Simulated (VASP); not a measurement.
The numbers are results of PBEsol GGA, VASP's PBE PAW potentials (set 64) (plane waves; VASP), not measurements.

VASP input:

### KPOINTS
```
k-points along high-symmetry lines
15
Line-mode
Reciprocal
  0.000000   0.000000   0.000000 ! GAMMA
  0.500000   0.000000   0.500000 ! X

  0.500000   0.000000   0.500000 ! X
  0.625000   0.250000   0.625000 ! U

  0.375000   0.375000   0.750000 ! K
  0.000000   0.000000   0.000000 ! GAMMA

  0.000000   0.000000   0.000000 ! GAMMA
  0.500000   0.500000   0.500000 ! L

  0.500000   0.500000   0.500000 ! L
  0.500000   0.250000   0.750000 ! W

  0.500000   0.250000   0.750000 ! W
  0.500000   0.000000   0.500000 ! X
```

**INCAR**
```
LORBIT = 11   # lm-projected
NELM = 100   # most electronic steps
LASPH = .True.   # aspherical one-centre terms
LREAL = .False.   # projection in real space or not
LMAXMIX = 4   # l cut-off of mixed one-centre charges
ALGO = Normal   # blocked Davidson
ENCUT = 400
EDIFF = 1E-7
SIGMA = 0.05
LCHARG = .False.
SYSTEM = Bi
ISMEAR = 0   # Gaussian
PREC = Accurate
GGA = PS   # PBEsol
LWAVE = .False.
ICHARG = 11
```

POSCAR:
```
Bi
1
    0.0000000000     2.4748667350     2.4748667350
    2.4748667350     0.0000000000     2.4748667350
    2.4748667350     2.4748667350     0.0000000000
Bi
1
Direct
  0.0000000000   0.0000000000   0.0000000000
```

POTCAR, in this order: Bi_d (PBE.64 set). Program: vasp_std. Read from the step before: CHGCAR.

The run wrote:

### OUTCAR
```
 ion  position               nearest neighbor table
   1  0.000  0.000  0.000-
  LATTYP: Found a face centered cubic cell.
 ALAT       =     4.9497334700
 Subroutine PRICEL returns:
 Original cell was already a primitive cell.
 Subroutine GETGRP returns: Found 48 space group operations
The static configuration has the point symmetry O_h .
The dynamic configuration has the point symmetry O_h .
 Subroutine INISYM returns: Found 48 space group operations
   k-points           NKPTS =     90   k-points in BZ     NKDIM =     90   number of bands    NBANDS=     11
   number of dos      NEDOS =    301   number of ions     NIONS =      1
   total plane-waves  NPLWV =  13824
   dimension x,y,z NGX =    24 NGY =   24 NGZ =   24
   dimension x,y,z NGXF=    48 NGYF=   48 NGZF=   48
   ions per type =               1
   PREC   = accura    normal or accurate (medium, high low for compatibility)
   ISTART =      0    job   : 0-new  1-cont  2-samecut
   ICHARG =     11    charge: 1-file 2-atom 10-const
   ISPIN  =      1    spin polarized calculation?
   LNONCOLLINEAR =      F non collinear calculations
   LSORBIT =      F    spin-orbit coupling
   INIWAV =      1    electr: 0-lowe 1-rand  2-diag
   ENCUT  =  400.0 eV  29.40 Ry    5.42 a.u.   5.71  5.71  5.71*2*pi/ulx,y,z
   NELM   =    100;   NELMIN=  2; NELMDL= -5     # of ELM steps
...
```

### OSZICAR
```
       N       E                     dE             d eps       ncg     rms          rms(c)
DAV:   1     0.939278077522E+02    0.93928E+02   -0.71173E+03  2019   0.133E+03
DAV:   2     0.485892719924E+00   -0.93442E+02   -0.91265E+02  2040   0.319E+02
DAV:   3    -0.406746876993E+01   -0.45534E+01   -0.45139E+01  2284   0.815E+01
DAV:   4    -0.416624982235E+01   -0.98781E-01   -0.98649E-01  2349   0.128E+01
DAV:   5    -0.417042359038E+01   -0.41738E-02   -0.41733E-02  2399   0.232E+00
DAV:   6    -0.417066483545E+01   -0.24125E-03   -0.24124E-03  2762   0.467E-01
DAV:   7    -0.417066742245E+01   -0.25870E-05   -0.25870E-05  2442   0.456E-02
DAV:   8    -0.417066749617E+01   -0.73723E-07   -0.72945E-07  1973   0.661E-03
   1 F= -.41706675E+01 E0= -.41691530E+01  d E =-.302899E-02
```

**OUTCAR**
```
 val. band max:        8.4798239954   @ k =   0.5000   0.0179   0.5179

 cond. band min:       8.5121813938   @ k =   0.5000   0.0000   0.5000



 k-point     1 :       0.0000    0.0000    0.0000
  band No.  band energies     occupation
      1     -14.8672      2.00000
      2     -14.8672      2.00000
      3     -14.8672      2.00000
      4     -14.7891      2.00000
      5     -14.7891      2.00000
      6      -5.6423      2.00000
      7      13.2784      0.00000
      8      13.2784      0.00000
      9      13.2784      0.00000
     10      17.2135      0.00000
     11      17.2849      0.00000

 k-point     2 :       0.0357    0.0000    0.0357
  band No.  band energies     occupation
      1     -14.8682      2.00000
      2     -14.8650      2.00000
      3     -14.8650      2.00000
      4     -14.7902      2.00000
      5     -14.7882      2.00000
      6      -5.6120      2.00000
      7      13.0282      0.00000
      8      13.1521      0.00000
      9      13.1521      0.00000
     10      17.0133      0.00000
     11      17.5662      0.00000

 k-point     3 :       0.0714    0.0000    0.0714
  band No.  band energies     occupation
      1     -14.8713      2.00000
      2     -14.8586      2.00000
      3     -14.8586      2.00000
      4     -14.7934      2.00000
      5     -14.7855      2.00000
      6      -5.5210      2.00000
      7      12.4204      0.00000
      8      12.8129      0.00000
      9      12.8129      0.00000
     10      16.5881      0.00000
     11      18.2241      0.00000

 k-point     4 :       0.1071    0.0000    0.1071
  band No.  band energies     occupation
      1     -14.8764      2.00000
      2     -14.8482      2.00000
      3     -14.8482      2.00000
      4     -14.7987      2.00000
      5     -14.7811      2.00000
      6      -5.3699      2.00000
      7      11.6506      0.00000
      8      12.3423      0.00000
      9      12.3423      0.00000
     10      16.1162      0.00000
...
```

This crystal is a metal: band 7 is filled at some k-points and empty at others. The "val. band max" and "cond. band min" lines only give the sampled levels next to the Fermi level, not the edges of a gap. The density is held fixed in this step, so its total energy and stress have no physical meaning. Unless said otherwise, spin-orbit coupling is left out, though it shifts the bands of the heavy elements here.

The structure was generated: Bi was put into the fcc type (Fm-3m), which need not be its known phase. It was relaxed first.
